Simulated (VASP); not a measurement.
Output of a VASP run:

### OSZICAR
```
       N       E                     dE             d eps       ncg     rms          rms(c)
DAV:   1     0.709590795968E+01    0.70959E+01   -0.39665E+03  5144   0.844E+02
DAV:   2    -0.168918808585E+02   -0.23988E+02   -0.22995E+02  7008   0.113E+02
DAV:   3    -0.172058638886E+02   -0.31398E+00   -0.31307E+00  6040   0.158E+01
DAV:   4    -0.172064588949E+02   -0.59501E-03   -0.59480E-03  7904   0.628E-01
DAV:   5    -0.172064591246E+02   -0.22970E-06   -0.22996E-06  6120   0.939E-03    0.565E+00
DAV:   6    -0.155081408501E+02    0.16983E+01   -0.31020E+00  5496   0.962E+00    0.261E+00
DAV:   7    -0.152350286640E+02    0.27311E+00   -0.12837E+00  6176   0.614E+00    0.823E-01
DAV:   8    -0.152339604649E+02    0.10682E-02   -0.46175E-02  5688   0.166E+00    0.250E-01
DAV:   9    -0.152311193296E+02    0.28411E-02   -0.13617E-02  5920   0.626E-01    0.478E-02
DAV:  10    -0.152310976032E+02    0.21726E-04   -0.24171E-04  6576   0.140E-01    0.188E-02
DAV:  11    -0.152310990435E+02   -0.14403E-05   -0.29088E-05  6328   0.379E-02    0.669E-03
DAV:  12    -0.152310975241E+02    0.15194E-05   -0.11191E-05  5784   0.194E-02    0.123E-03
DAV:  13    -0.152310974763E+02    0.47819E-07   -0.44639E-07  3464   0.457E-03
   1 F= -.15231097E+02 E0= -.15230957E+02  d E =-.420714E-03
```

**OUTCAR**
```
------------------------ aborting loop because EDIFF is reached ----------------------------------------
  FORCE on cell =-STRESS in cart. coord.  units (eV):
  Direction    XX          YY          ZZ          XY          YZ          ZX
  --------------------------------------------------------------------------------------
  Total        2.4457335      0.6599966     -1.3422227     -0.5075939      0.0000000      0.0000000
  in kB      136.1772387     36.7482836    -74.7343002    -28.2625756      0.0000000      0.0000000
  external PRESSURE =      32.7304074 kB  Pullay stress =       0.0000000 kB
  volume of cell :       28.77
      direct lattice vectors                 reciprocal lattice vectors
     1.498986000 -2.647574000  0.000000000     0.333558819 -0.188852134  0.000000000
     1.498986000  2.647574000  0.000000000     0.333558819  0.188852134  0.000000000
     0.000000000  0.000000000  3.625263000     0.000000000  0.000000000  0.275842056
 POSITION                                       TOTAL-FORCE (eV/Angst)
 -----------------------------------------------------------------------------------
      0.00000      0.00000      0.00000         0.205816      0.015835      0.000000
      1.49899      0.88253      1.81263         0.828765     -0.361784      0.000000
      1.59593     -0.88253      1.81263        -1.034581      0.345949      0.000000
 -----------------------------------------------------------------------------------
    total drift:                                0.000009     -0.000001      0.000000
  FREE ENERGIE OF THE ION-ELECTRON SYSTEM (eV)
  ---------------------------------------------------
  free  energy   TOTEN  =       -15.2310974763 eV

  energy  without entropy=      -15.2306767624  energy(sigma->0) =      -15.23095724
```
(Selected blocks of OUTCAR.)

POSCAR:
```
MgB2
1
    1.4989860000    -2.6475740000     0.0000000000
    1.4989860000     2.6475740000     0.0000000000
    0.0000000000     0.0000000000     3.6252630000
Mg B
1 2
Direct
  0.0000000000   0.0000000000   0.0000000000
  0.3333330000   0.6666670000   0.5000000000
  0.6990050000   0.3656710000   0.5000000000
```

Reconstruct the remaining input files.

One answer among several that fit: the input of the run itself, PBE GGA, plane waves, VASP's PBE PAW potentials (set 64).

**INCAR**
```
SYSTEM  =  MgB2
PREC  =  Accurate; ENCUT  =  520; LREAL  =  .FALSE.
LASPH  =  .TRUE.
EDIFF  =  1E-6; NELM  =  100; ALGO  =  Normal
ISMEAR  =  1; SIGMA  =  0.1
GGA  =  PE
ISIF  =  2
LWAVE  =  .FALSE.; LCHARG  =  .FALSE.
```

### KPOINTS
```
kpoints
0
G
11 11 8
```

POTCAR, in this order: Mg B (PBE.64 set). Program: vasp_std.

The compound is MgB2 in the AlB2 type structure. The cell was not relaxed at this level, atoms are displaced from their ideal sites.
